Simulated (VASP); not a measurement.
Method: PBE GGA, VASP's PBE PAW potentials (set 64) (plane waves; VASP).

The input files of a VASP run:

File KPOINTS:
```
Automatic
0
Gamma
12 12 4
0 0 0
```

POSCAR:
```
VS2
25.3384030
  0.1253711241   0.0000000000   0.0000000000
 -0.0626855620   0.1085745743   0.0000000000
  0.0000000000   0.0000000000   0.4999999958
V S
2 4
Cart
  0.0626856247   0.0361914886   0.3749999968
 -0.0000000627   0.0723830858   0.1249999989
 -0.0000000627   0.0723830858   0.4336831555
  0.0626856247   0.0361914886   0.0663168403
  0.0626856247   0.0361914886   0.1836831576
 -0.0000000627   0.0723830858   0.3163168382
```

### INCAR
```
! general
SYSTEM   =  VS2
PREC     =  Accurate
ENCUT    =  400   ! plane-wave cut-off (eV)
LREAL    =  .FALSE.   ! projection in real space or not
LASPH    =  .TRUE.

! electronic loop
EDIFF    =  1E-6   ! SCF stop (eV)
NELM     =  100   ! most electronic steps
ALGO     =  Normal   ! blocked Davidson
LMAXMIX  =  4   ! l cut-off of mixed one-centre charges

! smearing
ISMEAR   =  0
SIGMA    =  0.05   ! width (eV)

! functional
GGA      =  PE   ! PBE

! spin
ISPIN    =  2   ! spin-polarised

! ions
ISIF     =  2   ! forces and stress, cell fixed

! output
LWAVE    =  .FALSE.
LCHARG   =  .FALSE.
LORBIT   =  11   ! lm-projected
```

POTCAR, in this order: V_sv S (PBE.64 set). Program: vasp_std. The INCAR's line for the spin-polarised start is left out here.

Output

### OSZICAR
```
       N       E                     dE             d eps       ncg     rms          rms(c)
DAV:   1     0.466450917234E+03    0.46645E+03   -0.24317E+04  8300   0.127E+03
DAV:   2    -0.535962199939E+01   -0.47181E+03   -0.45561E+03  8150   0.393E+02
DAV:   3    -0.458144171122E+02   -0.40455E+02   -0.38916E+02  9415   0.104E+02
DAV:   4    -0.468398431804E+02   -0.10254E+01   -0.10176E+01  8531   0.166E+01
DAV:   5    -0.468624708250E+02   -0.22628E-01   -0.22615E-01  8623   0.263E+00    0.341E+01
DAV:   6    -0.514364070373E+02   -0.45739E+01   -0.12608E+02  9113   0.699E+01    0.377E+01
DAV:   7    -0.429341759614E+02    0.85022E+01   -0.14124E+02  9717   0.869E+01    0.186E+01
DAV:   8    -0.405372013211E+02    0.23970E+01   -0.11041E+01  8268   0.193E+01    0.929E+00
DAV:   9    -0.397340429668E+02    0.80316E+00   -0.30029E+00  9454   0.101E+01    0.263E+00
DAV:  10    -0.397148819331E+02    0.19161E-01   -0.14690E-01  9356   0.220E+00    0.158E+00
DAV:  11    -0.397240252750E+02   -0.91433E-02   -0.83842E-02  8438   0.165E+00    0.847E-01
DAV:  12    -0.397359313359E+02   -0.11906E-01   -0.22743E-02  9680   0.769E-01    0.705E-01
DAV:  13    -0.397420635530E+02   -0.61322E-02   -0.96164E-03  8579   0.530E-01    0.459E-01
DAV:  14    -0.397459873262E+02   -0.39238E-02   -0.10924E-02  8877   0.641E-01    0.191E-01
DAV:  15    -0.397476186729E+02   -0.16313E-02   -0.33190E-03  9443   0.344E-01    0.271E-01
DAV:  16    -0.397478533778E+02   -0.23470E-03   -0.18541E-04  8531   0.749E-02    0.226E-01
DAV:  17    -0.397474228718E+02    0.43051E-03   -0.12091E-03  9056   0.231E-01    0.819E-02
DAV:  18    -0.397473670139E+02    0.55858E-04   -0.45659E-04  9548   0.140E-01    0.364E-02
DAV:  19    -0.397473719556E+02   -0.49417E-05   -0.12615E-05  7951   0.233E-02    0.204E-02
DAV:  20    -0.397473754240E+02   -0.34684E-05   -0.86428E-06  7659   0.145E-02    0.713E-03
DAV:  21    -0.397473759528E+02   -0.52883E-06   -0.42792E-06  7490   0.126E-02
   1 F= -.39747376E+02 E0= -.39746087E+02  d E =-.257755E-02  mag=     1.7977
```

### OUTCAR
```
------------------------ aborting loop because EDIFF is reached ----------------------------------------
  FORCE on cell =-STRESS in cart. coord.  units (eV):
  Direction    XX          YY          ZZ          XY          YZ          ZX
  --------------------------------------------------------------------------------------
  Total       -0.0658377     -0.0658377      0.1134409      0.0000000      0.0000000      0.0000000
  in kB       -0.9526908     -0.9526907      1.6415219      0.0000000      0.0000000      0.0000000
  external PRESSURE =      -0.0879532 kB  Pullay stress =       0.0000000 kB
  volume of cell :      110.72
      direct lattice vectors                 reciprocal lattice vectors
     3.176704067  0.000000000  0.000000000     0.314791677  0.181745066  0.000000000
    -1.588352033  2.751106320  0.000000000     0.000000000  0.363490132  0.000000000
     0.000000000  0.000000000 12.669201393     0.000000000  0.000000000  0.078931573
  FREE ENERGIE OF THE ION-ELECTRON SYSTEM (eV)
  ---------------------------------------------------
  free  energy   TOTEN  =       -39.7473759528 eV

  energy  without entropy=      -39.7447984018  energy(sigma->0) =      -39.74608718

 total charge

# of ion       s       p       d       tot
------------------------------------------
    1        2.248   6.244   3.053  11.545
    2        2.248   6.244   3.053  11.545
    3        1.366   2.335   0.000   3.700
    4        1.366   2.335   0.000   3.700
    5        1.366   2.335   0.000   3.700
    6        1.366   2.335   0.000   3.700
--------------------------------------------------
tot          9.959  21.826   6.106  37.892

 magnetization (x)

# of ion       s       p       d       tot
------------------------------------------
    1        0.010   0.012   0.824   0.846
    2        0.010   0.012   0.824   0.846
    3       -0.001  -0.038   0.000  -0.038
    4       -0.001  -0.038   0.000  -0.038
    5       -0.001  -0.038   0.000  -0.038
    6       -0.001  -0.038   0.000  -0.038
--------------------------------------------------
tot          0.017  -0.126   1.649   1.540
```
(Selected blocks of OUTCAR.)

The run has a spin-polarised start. Without a dispersion term in the relaxation, distances and binding between the weakly bound layers, chains or molecules are unreliable, and so is what depends on them. Other spin orders were not tried in this run.

The structure comes from a computed database's VS2 entry (P6_3/mmc); how it stands against other phases isn't given here. It was relaxed first.
